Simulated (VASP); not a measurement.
**CaCl₂ (distorted 1T (CdI2) bulk): one PBE single-point calculation in two programs**

```cif
data_structure
_symmetry_space_group_name_H-M 'P 1'
_symmetry_Int_Tables_number 1
_cell_length_a 4.1577
_cell_length_b 4.0947
_cell_length_c 5.7608
_cell_angle_alpha 90.499
_cell_angle_beta 92.799
_cell_angle_gamma 119.989
_cell_volume 84.78
loop_
_atom_site_label
_atom_site_type_symbol
_atom_site_fract_x
_atom_site_fract_y
_atom_site_fract_z
_atom_site_occupancy
Ca1 Ca 0.97660 0.97820 0.02680 1
Cl1 Cl 0.30540 0.66140 0.25140 1
Cl2 Cl 0.68710 0.34260 0.76310 1
```

Each program uses its own PAW datasets. VASP's cell holds 24 valence electrons and the unnamed code's 24. The unnamed code's stress includes a Pulay correction; VASP's doesn't.

Cutoffs: 520 eV in VASP, 420 eV in the unnamed code. k meshes: 6×6×4 and 6×6×4.

|  | VASP | unnamed code |
| --- | --- | --- |
| gap between bands v and c on the k mesh | 5.16 eV | 5.15 eV |
| least direct gap on the k mesh | 5.29 eV | 5.29 eV |
| pressure | 1.2 GPa | 1.2 GPa |
| largest force | 0.60 eV/Å | 0.58 eV/Å |

Forces (eV/Å), VASP:

| atom | Fx | Fy | Fz |
| --- | --- | --- | --- |
| Ca | -0.216 | 0.260 | -0.474 |
| Cl | 0.518 | 0.055 | 0.293 |
| Cl | -0.302 | -0.316 | 0.181 |

unnamed code:

```
atom      Fx      Fy      Fz
  Ca  -0.213   0.255  -0.471
  Cl   0.511   0.055   0.272
  Cl  -0.298  -0.310   0.199
```

The PBE single point behind this (3 atoms in its input) took 88 s of wall time on one MPI rank of Intel Xeon Platinum 8488C. Command: `mpirun -np 1 vasp_std`. The host was shared, so the time is rough.
